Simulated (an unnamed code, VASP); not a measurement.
# SiPbS3 in two plane-wave programs, part 2 of 2

One calculation is typed for both programs; each brings its own data sets. How far apart do they land? The cell is generated by rule, not measured, and may not be a known phase. The cell is taken from a series of runs on this material, whose earlier steps may have relaxed, scaled, displaced or heated it; both programs get it as it stands.

VASP 6.6.1 and the unnamed code.

So far: Set-up; VASP: relaxation of cell and atoms, PBEsol.

The structure was built from a prototype and need not be the compound's stable phase.

## 3. The unnamed code: relaxation of cell and atoms, PBEsol

Level of this step: the unnamed code beside VASP: Kohn-Sham DFT, plane waves, PBEsol (unnamed code).

The unnamed code runs on its PAW soft_1 files.

The same cell, functional, mesh and smearing now go to the unnamed code, which takes its cutoff from its data sets.

File input.yaml:

```yaml
crystal:
  lattice:
    - [0.0, -4.5798392005, -4.5798392005]
    - [0.0, -4.5798392005, 4.5798392005]
    - [-9.1596784009, -4.5798392005, 0.0]
  atoms:
    - { symbol: Pb, position: [0.75, 0.75, 0.5] }
    - { symbol: Pb, position: [0.25, 0.25, 0.5] }
    - { symbol: Pb, position: [0.5, 0.5, 1.0] }
    - { symbol: Pb, position: [0.0, 0.0, 1.0] }
    - { symbol: Si, position: [0.375, 0.875, 0.25] }
    - { symbol: Si, position: [0.875, 0.375, 0.25] }
    - { symbol: Si, position: [0.125, 0.625, 0.75] }
    - { symbol: Si, position: [0.625, 0.125, 0.75] }
    - { symbol: S, position: [0.5758716376, 0.5758716376, 0.25] }
    - { symbol: S, position: [0.1741283624, 0.1741283624, 0.25] }
    - { symbol: S, position: [0.4241283624, 0.4241283624, 0.75] }
    - { symbol: S, position: [0.8258716376, 0.8258716376, 0.75] }
    - { symbol: S, position: [0.6741283624, 0.0758716376, 0.25] }
    - { symbol: S, position: [0.0758716376, 0.6741283624, 0.25] }
    - { symbol: S, position: [0.3258716376, 0.9241283624, 0.75] }
    - { symbol: S, position: [0.9241283624, 0.3258716376, 0.75] }
    - { symbol: S, position: [0.25, 0.75, 0.5] }
    - { symbol: S, position: [0.75, 0.25, 0.5] }
    - { symbol: S, position: [0.0, 0.5, 1.0] }
    - { symbol: S, position: [0.5, 0.0, 1.0] }
kpoints:
  mp_grid: { grid: [6, 6, 6] }
hamiltonian:
  xc: pbesol
  pseudopotentials: { kind: paw, paw: { folder: soft_1 }, xc_functional: pbe }
scf:
  occupations: { method: methfessel_paxton, width: 0.2 }
output:
  forces: true
  stress: true
  eigenvalues: true
relax:
  adjacent_minimum: "off"
  f_tol: 0.002
  max_steps: 120
  cell: { stress_tol: 0.03 }
```

Started as:

```sh
$ dft run input.yaml --threads 8 --pin off --max-ram 16384MiB --backend cpu --events-out ev --progress --plain --runs-dir out
```

Numbers of over 12 decimals in the logs are rounded to 6 here.

The program printed:

```text
Engine: dft, aarch64-unknown-linux-gnu
Pseudopotentials: kind: paw
Pseudopotential: Pb, paw, valence charge 14, recommended cutoff 420 eV (normal), soft_1/Pb.paw
Pseudopotential: Si, paw, valence charge 4, recommended cutoff 420 eV (normal), soft_1/Si.paw
Pseudopotential: S, paw, valence charge 6, recommended cutoff 420 eV (normal), soft_1/S.paw
Functional definition: PBEsol
  exchange = pbesol_x
  correlation = pbesol_c
Crystal: 20 atoms, lattice volume = 384.247 Å³
Basis set: ecut = 420 eV, 7503 PW (Γ), exchange–correlation on 90×90×144 points (8 copies of the dense FFT grid, shifted against one another)
Bands: 92, of which v1, the nominal top of the filled ones, is band 72 counted from 1 (71 counted from 0)
Symmetry: 16 space group operations
Space group: I4/mcm (ITA 140), of the structure as read, at distance tolerance 7.3e-5 Å
k-points: 30 of 216
Non-local potential: Pb, projectors of the file, l = 0: 2, l = 1: 2, l = 2: 2, l = 3: 1
Non-local potential: Si, projectors of the file, l = 0: 2, l = 1: 2, l = 2: 1
Non-local potential: S, projectors of the file, l = 0: 2, l = 1: 2, l = 2: 1
PAW form: soft (Blöchl's): semilocal exchange-correlation on the pseudo side does not see the compensation charge
PAW frozen core: Pb, regenerated for the run's functional, and the local potential with it (the file was generated under x = pbe(κ = 0.804, μ = 0.219515), c = pbe(β = 0.066725))
PAW frozen core: Si, regenerated for the run's functional, and the local potential with it (the file was generated under x = pbe(κ = 0.804, μ = 0.219515), c = pbe(β = 0.066725))
PAW frozen core: S, regenerated for the run's functional, and the local potential with it (the file was generated under x = pbe(κ = 0.804, μ = 0.219515), c = pbe(β = 0.066725))
PAW one-centre angular grid: Pb, 590 points (default); XC on 64 Gauss nodes
PAW one-centre angular grid: Si, 110 points (default); XC on 64 Gauss nodes
PAW one-centre angular grid: S, 110 points (default); XC on 64 Gauss nodes
Initial density: superposition of atomic densities (chi_scale 0.1, normalization cell, long waves kept (reshape's long-wave potential 0.00 eV rms))
Initial wavefunctions: pseudopotential atomic-orbital guess
Functional: x = pbesol(κ = 0.804, μ = 0.123457), c = pbesol(β = 0.046)
SCF iter   1: F=—  HF=-60141.362805 eV  |F-HF|=—  |Δ(HF+E_count)|=         —  Δρ=3.17e-2  dr2=5.98e0  ethr=3.10e-3  ⟨swp⟩=12.1  Hψ=16227  notcnv=0
preconditioner: auto → Kerker (q_TF=auto, 2.317 Å⁻¹)  [metal: Δε(μ)=0.010 eV  Ē_g=11.954 eV  σ=0.200 eV  W_gap=0.04  n_scr=78 (ndim 8)  ℏωp=22.7 eV  f_vac=0.000  D(μ)=4.03/eV (n_scr^D=16)]
SCF iter   2: F=—  HF=-60140.064128 eV  |F-HF|=—  |Δ(HF+E_count)|=    1.30e0  S|Δr|=    0.00e0  Δρ=1.74e-2  dr2=1.84e0  ethr=3.10e-3  ⟨swp⟩=2.0  Hψ=3368  notcnv=0  defer=136
SCF iter   3: F=—  HF=-60139.570120 eV  |F-HF|=—  |Δ(HF+E_count)|=   4.94e-1  S|Δr|=    0.00e0  Δρ=3.79e-3  dr2=1.13e-1  ethr=1.28e-3  ⟨swp⟩=2.3  Hψ=3737  notcnv=0  defer=136
SCF iter   4: F=—  HF=-60139.541614 eV  |F-HF|=—  |Δ(HF+E_count)|=   2.85e-2  S|Δr|=    0.00e0  Δρ=7.49e-4  dr2=4.67e-3  ethr=7.83e-5  ⟨swp⟩=2.8  Hψ=4890  notcnv=0  defer=318
SCF iter   5: F=—  HF=-60139.540703 eV  |F-HF|=—  |Δ(HF+E_count)|=   9.10e-4  S|Δr|=    0.00e0  Δρ=2.78e-4  dr2=3.81e-4  ethr=3.24e-6  ⟨swp⟩=3.0  Hψ=5633  notcnv=0  defer=318
SCF iter   6: F=—  HF=-60139.540629 eV  |F-HF|=—  |Δ(HF+E_count)|=   7.45e-5  S|Δr|=    0.00e0  Δρ=5.50e-5  dr2=1.88e-5  ethr=2.64e-7  ⟨swp⟩=2.0  Hψ=4584  notcnv=0  defer=318
SCF iter   7: F=—  HF=-60139.540671 eV  |F-HF|=—  |Δ(HF+E_count)|=   4.22e-5  S|Δr|=    0.00e0  Δρ=2.12e-5  dr2=2.90e-6  ethr=1.30e-8  ⟨swp⟩=2.1  Hψ=3804  notcnv=0  defer=318
SCF iter   8: F=—  HF=-60139.540671 eV  |F-HF|=—  |Δ(HF+E_count)|=   5.35e-8  S|Δr|=    0.00e0  Δρ=5.43e-6  dr2=3.15e-7  ethr=2.01e-9  ⟨swp⟩=2.0  Hψ=3633  notcnv=0  defer=318
SCF iter   9: F=-60139.540671 eV  HF=-60139.540671 eV  |F-HF|=9.47e-9  |Δ(HF+E_count)|=   2.52e-8  S|Δr|=    0.00e0  Δρ=2.34e-6  dr2=2.54e-8  ethr=6.94e-11  ⟨swp⟩=14.6  Hψ=15599  notcnv=0
SCF 1 converged in 9 iterations: F = -60139.540671 eV  dr2 = 2.54e-8
  greatest PAW one-centre occupation: 0.982 electrons in one spin orbital (limit 2), on the Pb atom at site 2 (counted from 0), in its partial waves of l = 2
relax step   1: F+E_penalty+E_count = -60139.54067101 eV  Δ(F+E_penalty+E_count) = +0.000e0 eV  max|allowed force component| = 5.664e-2 eV/Å  Δτ_max = 0.0000 Å  P = -0.118 GPa  Ω = 384.247 Å³  (9 SCF iters, dr2 threshold 1.00e-7 eV, accepted)
Crystal: 20 atoms, lattice volume = 381.300 Å³
Basis set: ecut = 420 eV, 7415 PW (Γ), exchange–correlation on 90×90×144 points (8 copies of the dense FFT grid, shifted against one another)
Initial density: handed on by an earlier stage of this run
Initial wavefunctions: those handed on with the density
[...]
SCF converged after 4 iterations
Stability not checked: this state was not tested for a lower state beside it, because cold or Methfessel-Paxton smearing, or corrected tetrahedra, fill the levels in a way that the test cannot read (fill_not_monotonic; see scf.lower_state_search)
Free energy (F): -60140.539611 eV
Harris-Foulkes:  -60140.539611 eV  (|F-HF|=7.28e-12)
Internal energy: -60140.551512 eV  (E = F + TS)
E sigma→0 (E₀):  -60140.542586 eV
Entropy (-TS):   0.011901 eV (0.595 meV/atom)
Fermi energy:    8.948078 eV
Step filling:    the computed levels leave a gap of 0.3164 eV = 1.6 smearing widths at the electron count; against every level under it full and every level over it empty, smearing changes F+E_penalty+E_count by +1.902 meV and its σ→0 estimate by -1.073 meV
--- Per-component energies (eV) ---
  E_band       = 9.426169
  E_kinetic    = 2613.570303
  E_local      = -5279.883534  (includes V_loc(G=0)·N_el)
  E_nonlocal   = 1728.359945
  E_hartree    = 1940.817296
  E_xc         = -2106.872887
  E_vxc        = -1747.938930  (∫ρ·V_xc dr)
  E_paw        = -50058.161386  (= ΣΔE_a)
  E_vpaw       = -1186.316203  (= ΣTr[D̂ρ^β])
  E_aug_tail   = 0.000106  (compensation charges beyond the density's cutoff)
  E_ewald      = -8979.499671
  E_core_change = 1.118316  (= ΣΔE_core)
  E_smearing   = 0.011901  (= −TS)
  E_closure    = 0.000000  (closes the sum)
  Σ components = -60140.539611   (vs F -60140.539611, Δ=0.00e0)
--- Forces (eV/Å), atoms counted from 1 ---
  atom   1  Pb    -0.00000000     0.00000000     0.00000000
  atom   2  Pb     0.00000000     0.00000000    -0.00000000
  atom   3  Pb     0.00000000    -0.00000000     0.00000000
  atom   4  Pb     0.00000000    -0.00000000    -0.00000000
  atom   5  Si    -0.00008839    -0.00000000     0.00000000
  atom   6  Si    -0.00008839    -0.00000000     0.00000000
  atom   7  Si     0.00008839     0.00000000    -0.00000000
  atom   8  Si     0.00008839     0.00000000    -0.00000000
  atom   9  S      0.00021362     0.00062542    -0.00000000
  atom  10  S      0.00021362    -0.00062542     0.00000000
  atom  11  S     -0.00021362    -0.00062542     0.00000000
  atom  12  S     -0.00021362     0.00062542    -0.00000000
  atom  13  S      0.00021362     0.00000000    -0.00062542
  atom  14  S      0.00021362    -0.00000000     0.00062542
  atom  15  S     -0.00021362    -0.00000000     0.00062542
  atom  16  S     -0.00021362     0.00000000    -0.00062542
  atom  17  S      0.00000000     0.00000000    -0.00000000
  atom  18  S     -0.00000000    -0.00000000     0.00000000
  atom  19  S      0.00000000     0.00000000    -0.00000000
  atom  20  S      0.00000000     0.00000000    -0.00000000
  max |Σ_I F_I| component: 3.12e-17 eV/Å
--- Stress (GPa, compression-positive) ---
       -0.004708       0.000000       0.000000
        0.000000      -0.001712       0.000000
        0.000000       0.000000      -0.001712
  P = ⅓ Tr σ = -0.0027 GPa (-0.027 kbar)
--- Band table (eV; the first three rows and the last of 30) ---
  k-point 0: bands = [... 68 lower, 8.1255, 8.1255, 8.2415, 8.2415, 9.2020, 10.3401, 11.7025, 11.7368, ... 16 higher]
  k-point 1: bands = [... 68 lower, 8.1901, 8.1901, 8.3037, 8.3037, 9.1956, 10.3024, 10.9849, 11.4827, ... 16 higher]
  k-point 2: bands = [... 68 lower, 8.2495, 8.2664, 8.5331, 8.5331, 9.2150, 10.0468, 10.2889, 11.2186, ... 16 higher]
  k-point 29: bands = [... 68 lower, 8.3342, 8.4171, 8.5974, 8.6345, 9.1609, 9.3003, 9.6944, 9.9749, ... 16 higher]
--- Relaxed structure (9 steps of the walk, 8 accepted, 2 SCFs on fresh bases) ---
  F+E_penalty+E_count = -60140.53961087 eV   max|allowed force component| = 6.254e-4 eV/Å   (the final SCF, on the basis selected at the relaxed cell)
  cell:  # Å, volume = 382.2916 Å³
    - [6.3415069792407795e-18, -4.359585, -4.359585]
    - [-6.34150697924079e-18, -4.359585, 4.359585]
    - [-10.057141, -4.359585, 1.26830139583431e-17]
  atoms:
    - { symbol: Pb, position: [0.750000, 0.750000, 0.500000] }
    - { symbol: Pb, position: [0.250000, 0.250000, 0.500000] }
    - { symbol: Pb, position: [0.500000, 0.500000, 1.000000] }
    - { symbol: Pb, position: [-1.4546126458082977e-18, 1.4546126458082977e-18, 1.000000] }
    - { symbol: Si, position: [0.374918, 0.874918, 0.250164] }
    - { symbol: Si, position: [0.874918, 0.374918, 0.250164] }
    - { symbol: Si, position: [0.125082, 0.625082, 0.749836] }
    - { symbol: Si, position: [0.625082, 0.125082, 0.749836] }
    - { symbol: S, position: [0.558461, 0.558461, 0.249507] }
    - { symbol: S, position: [0.192032, 0.192032, 0.249507] }
    - { symbol: S, position: [0.441539, 0.441539, 0.750493] }
    - { symbol: S, position: [0.807968, 0.807968, 0.750493] }
    - { symbol: S, position: [0.692032, 0.058461, 0.249507] }
    - { symbol: S, position: [0.058461, 0.692032, 0.249507] }
    - { symbol: S, position: [0.307968, 0.941539, 0.750493] }
    - { symbol: S, position: [0.941539, 0.307968, 0.750493] }
    - { symbol: S, position: [0.250000, 0.750000, 0.500000] }
    - { symbol: S, position: [0.750000, 0.250000, 0.500000] }
    - { symbol: S, position: [-2.7755575615628914e-17, 0.500000, 1.000000] }
    - { symbol: S, position: [0.500000, -2.7755575615628914e-17, 1.000000] }
```

Elapsed: 98 s, on 8 threads of Arm Neoverse V2, shared host; peak memory 2.1 GiB.

## 4. Differences

Known differences besides the potentials themselves: the cutoff is 420 eV in the unnamed code and 500 eV in VASP; the unnamed code makes its cores anew for this functional, VASP keeps those of its PBE data sets. Total energies have different zeros and are not compared.

Compared:

| quantity | unnamed code | VASP | difference |
| --- | --- | --- | --- |
| volume (Å³) | 382.29 | 382.00 | +0.08 % |
| edge a after relaxation, in the typed setting (Å) | 6.165 | 6.164 | +0.02 % |
| edge c after relaxation, in the typed setting (Å) | 10.961 | 10.957 | +0.04 % |

## 5. What came out

```yaml
difference_in_volume_relaxation_of_cell_and_atoms_pbesol: 0.077 %
```

The difference in volume is 0.077 % (relaxation of cell and atoms, PBEsol), within the 1.2 % picked in this series as the mark of a large difference, as far as the stopping tolerances let one tell. How closely two codes agree says nothing of how well the functional describes the real material.

[Lines on the potential files, build, host, timing and source positions are cut from VASP's logs without a mark.]

[Logs are printed without paths, hosts, clocks, repeated set-up lines and the standing remarks that a program may print on its own settings, such as how far it seeks lower states.]

[Hosts, paths, dates, database ids (printed as entryN), source tags and the programs' standing remarks are cut or masked in the printed files.]

[VASP runs that did not converge can be left out without a line of their own.]
